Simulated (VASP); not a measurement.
Output of a VASP run:

OUTCAR:
```
 ion  position               nearest neighbor table
   1  0.000  0.000  0.000-   2 2.68   2 2.68   2 2.68   2 2.68
   2  0.250  0.250  0.250-   1 2.68   1 2.68   1 2.68   1 2.68
  LATTYP: Found a face centered cubic cell.
 ALAT       =     6.1830608182
 Subroutine PRICEL returns:
 Original cell was already a primitive cell.
 Subroutine GETGRP returns: Found 24 space group operations
The static configuration has the point symmetry T_d .
The dynamic configuration has the point symmetry T_d .
 Subroutine INISYM returns: Found 24 space group operations
 Subroutine IBZKPT returns following result:
 Found     47 irreducible k-points:

 Following reciprocal coordinates:
            Coordinates               Weight
  0.000000  0.000000  0.000000      1.000000
  0.100000  0.000000  0.000000      8.000000
  0.200000  0.000000  0.000000      8.000000
  0.300000  0.000000  0.000000      8.000000
  0.400000  0.000000  0.000000      8.000000
  0.500000  0.000000  0.000000      4.000000
  0.100000  0.100000  0.000000      6.000000
  0.200000  0.100000  0.000000     24.000000
  0.300000  0.100000  0.000000     24.000000
  0.400000  0.100000  0.000000     24.000000
  0.500000  0.100000  0.000000     24.000000
 -0.400000  0.100000  0.000000     24.000000
 -0.300000  0.100000  0.000000     24.000000
 -0.200000  0.100000  0.000000     24.000000
 -0.100000  0.100000  0.000000     12.000000
  0.200000  0.200000  0.000000      6.000000
  0.300000  0.200000  0.000000     24.000000
  0.400000  0.200000  0.000000     24.000000
  0.500000  0.200000  0.000000     24.000000
 -0.400000  0.200000  0.000000     24.000000
 -0.300000  0.200000  0.000000     24.000000
 -0.200000  0.200000  0.000000     12.000000
  0.300000  0.300000  0.000000      6.000000
  0.400000  0.300000  0.000000     24.000000
  0.500000  0.300000  0.000000     24.000000
 -0.400000  0.300000  0.000000     24.000000
 -0.300000  0.300000  0.000000     12.000000
  0.400000  0.400000  0.000000      6.000000
  0.500000  0.400000  0.000000     24.000000
 -0.400000  0.400000  0.000000     12.000000
  0.500000  0.500000  0.000000      3.000000
  0.300000  0.200000  0.100000     24.000000
  0.400000  0.200000  0.100000     48.000000
  0.500000  0.200000  0.100000     48.000000
 -0.400000  0.200000  0.100000     24.000000
  0.400000  0.300000  0.100000     24.000000
  0.500000  0.300000  0.100000     48.000000
 -0.400000  0.300000  0.100000     48.000000
 -0.300000  0.300000  0.100000     48.000000
 -0.200000  0.300000  0.100000     24.000000
   k-points           NKPTS =     47   k-points in BZ     NKDIM =     47   number of bands    NBANDS=     13
   number of dos      NEDOS =    301   number of ions     NIONS =      2
   total plane-waves  NPLWV =  46656
   dimension x,y,z NGX =    36 NGY =   36 NGZ =   36
   dimension x,y,z NGXF=    72 NGYF=   72 NGZF=   72
   ions per type =               1   1
   PREC   = accura    normal or accurate (medium, high low for compatibility)
   ISTART =      0    job   : 0-new  1-cont  2-samecut
   ICHARG =      2    charge: 1-file 2-atom 10-const
   ISPIN  =      1    spin polarized calculation?
   LNONCOLLINEAR =      F non collinear calculations
   LSORBIT =      F    spin-orbit coupling
   INIWAV =      1    electr: 0-lowe 1-rand  2-diag
   ENCUT  =  520.0 eV  38.22 Ry    6.18 a.u.   8.13  8.13  8.13*2*pi/ulx,y,z
   NELM   =    100;   NELMIN=  2; NELMDL= -5     # of ELM steps
   EDIFF  = 0.1E-06   stopping-criterion for ELM
   LREAL  =      F    real-space projection
   NLSPLINE    = F    spline interpolate recip. space projectors
   LMAXMIX     =    6 max onsite mixed and CHGCAR
   VOSKOWN=      0    Vosko Wilk Nusair interpolation
   EDIFFG = 0.1E-05   stopping-criterion for IOM
   NSW    =      0    number of steps for IOM
   NBLOCK =      1;   KBLOCK =      1    inner block; outer block
   IBRION =     -1    ionic relax: 0-MD 1-quasi-New 2-CG
...
```

OSZICAR:
```
       N       E                     dE             d eps       ncg     rms          rms(c)
DAV:   1     0.113364352244E+03    0.11336E+03   -0.85013E+03  1246   0.122E+03
DAV:   2     0.597119823175E+00   -0.11277E+03   -0.10731E+03  1347   0.280E+02
DAV:   3    -0.435139875178E+01   -0.49485E+01   -0.49289E+01  1462   0.594E+01
DAV:   4    -0.437912476947E+01   -0.27726E-01   -0.27721E-01  1297   0.461E+00
DAV:   5    -0.437929009608E+01   -0.16533E-03   -0.16532E-03  1462   0.332E-01    0.747E+00
DAV:   6    -0.408364788232E+01    0.29564E+00   -0.62307E-01  1749   0.120E+01    0.582E+00
DAV:   7    -0.407448119354E+01    0.91667E-02   -0.12834E-01  1337   0.296E+00    0.263E+00
DAV:   8    -0.407375015641E+01    0.73104E-03   -0.15747E-02  1247   0.181E+00    0.214E-01
DAV:   9    -0.407357963489E+01    0.17052E-03   -0.22095E-03  1427   0.744E-01    0.843E-02
DAV:  10    -0.407358009574E+01   -0.46086E-06   -0.20468E-04  1277   0.212E-01    0.327E-02
DAV:  11    -0.407359664993E+01   -0.16554E-04   -0.53369E-05  1262   0.846E-02    0.136E-02
DAV:  12    -0.407359452575E+01    0.21242E-05   -0.12407E-05  1382   0.545E-02    0.520E-03
DAV:  13    -0.407359482530E+01   -0.29954E-06   -0.16497E-06  1252   0.851E-03    0.290E-03
DAV:  14    -0.407359473888E+01    0.86411E-07   -0.15532E-07  1081   0.458E-03
   1 F= -.47073836E+01 E0= -.47074496E+01  d E =0.198110E-03
```

**OUTCAR**
```
------------------------ aborting loop because EDIFF is reached ----------------------------------------
 Edisp (eV)   -0.63379
  FORCE on cell =-STRESS in cart. coord.  units (eV):
  Direction    XX          YY          ZZ          XY          YZ          ZX
  --------------------------------------------------------------------------------------
  Total      -0.00513    -0.00513    -0.00513     0.00000     0.00000     0.00000
  in kB      -0.13911    -0.13911    -0.13911     0.00000     0.00000     0.00000
  external pressure =       -0.14 kB  Pullay stress =        0.00 kB
  volume of cell :       59.09
      direct lattice vectors                 reciprocal lattice vectors
     0.000000000  3.091530409  3.091530409    -0.161732195  0.161732195  0.161732195
     3.091530409  0.000000000  3.091530409     0.161732195 -0.161732195  0.161732195
     3.091530409  3.091530409  0.000000000     0.161732195  0.161732195 -0.161732195
  FREE ENERGIE OF THE ION-ELECTRON SYSTEM (eV)
  ---------------------------------------------------
  free  energy   TOTEN  =        -4.7073835642 eV

  energy  without entropy=       -4.7075816740  energy(sigma->0) =       -4.70744960
```
(Selected blocks of OUTCAR.)

**POSCAR**
```
HgSe
1
    0.0000000000     3.0915304091     3.0915304091
    3.0915304091     0.0000000000     3.0915304091
    3.0915304091     3.0915304091     0.0000000000
Hg Se
1 1
Direct
  0.0000000000   0.0000000000   0.0000000000
  0.2500000000   0.2500000000   0.2500000000
```

Task: Reconstruct the remaining input files.

Result: One answer among several that fit: the input of the run itself, PBE GGA with D3 dispersion (Becke-Johnson damping), plane waves, VASP's PBE PAW potentials (set 64).

### INCAR
```
SYSTEM = HgSe
LASPH = .TRUE.   ! aspherical one-centre terms
LCHARG = .FALSE.
LREAL = .FALSE.   ! projection in real space or not
PREC = Accurate
ISIF = 2   ! forces and stress, cell fixed
NELM = 100
SIGMA = 0.1
LWAVE = .FALSE.
GGA = PE   ! PBE
EDIFF = 1E-7   ! SCF stop (eV)
ENCUT = 520   ! plane-wave cut-off (eV)
ALGO = Normal
LMAXMIX = 6   ! l cut-off of mixed one-centre charges
ISMEAR = 1
IVDW = 12   ! D3, Becke-Johnson
```

File KPOINTS:
```
Automatic mesh
0
Gamma
10 10 10
0 0 0
```

POTCAR, in this order: Hg Se (PBE.64 set). Program: vasp_std.

The compound is HgSe in the zinc blende structure. It was relaxed first, which changed the volume by +5 %.
